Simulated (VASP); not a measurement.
Computed with LDA (Ceperley-Alder, Perdew-Zunger), VASP's LDA PAW potentials (set 64) (plane waves; VASP).

Input for VASP

File POSCAR:
```
C
1.0
  1.2140437980  -2.1027848838   0.0000000000
  1.2140437980   2.1027848838   0.0000000000
  0.0000000000   0.0000000000   5.8108049458
C
4
Direct
  0.0000000000   0.0000000000   0.2500000000
  0.0000000000   0.0000000000   0.7500000000
  0.3333330000   0.6666670000   0.2500000000
  0.6666670000   0.3333330000   0.7500000000
```

**KPOINTS**
```
Automatic mesh
0
Gamma
10 10 4
0 0 0
```

**INCAR**
```
# general
SYSTEM  = C
PREC    = Accurate
ENCUT   = 620
LREAL   = .FALSE.
LASPH   = .TRUE.

# electronic loop
EDIFF   = 1E-6
NELM    = 100
ALGO    = Normal

# smearing
ISMEAR  = 0
SIGMA   = 0.05

# ions
IBRION  = 2
NSW     = 40
ISIF    = 3
EDIFFG  = -0.02
PSTRESS = 100

# output
LWAVE   = .FALSE.
LCHARG  = .FALSE.
```

POTCAR, in this order: C (LDA.64 set). Program: vasp_std.

Problem. Predict the energy per atom (σ→0).

Solution. 
```json
{
 "energy per atom (σ→0)": "-10.088 eV/atom"
}
```

### OSZICAR
```
...
DAV:   4    -0.403515663221E+02    0.59242E-06   -0.56297E-06  1204   0.189E-02
   2 F= -.38497721E+02 E0= -.38497721E+02  d E =0.701473E-04
       N       E                     dE             d eps       ncg     rms          rms(c)
DAV:   1    -0.403504885615E+02    0.10784E-02   -0.44027E-03  1040   0.612E-01    0.402E-02
DAV:   2    -0.403504321629E+02    0.56399E-04   -0.90395E-05  1280   0.770E-02    0.255E-02
DAV:   3    -0.403504056083E+02    0.26555E-04   -0.68912E-05  1236   0.600E-02    0.465E-03
DAV:   4    -0.403504053465E+02    0.26179E-06   -0.21089E-06  1008   0.116E-02
   3 F= -.38497836E+02 E0= -.38497836E+02  d E =-.441732E-04
```

The compound is C in the graphite structure. This run relaxes it under an external pressure of 10 GPa, from a cell that is already compressed to nearly its relaxed size at that pressure. The F and E0 values in OSZICAR therefore include the pressure–volume term (they are enthalpies), while the energy per atom given above leaves it out. Symmetry was kept, so distortions that lower it aren't found.
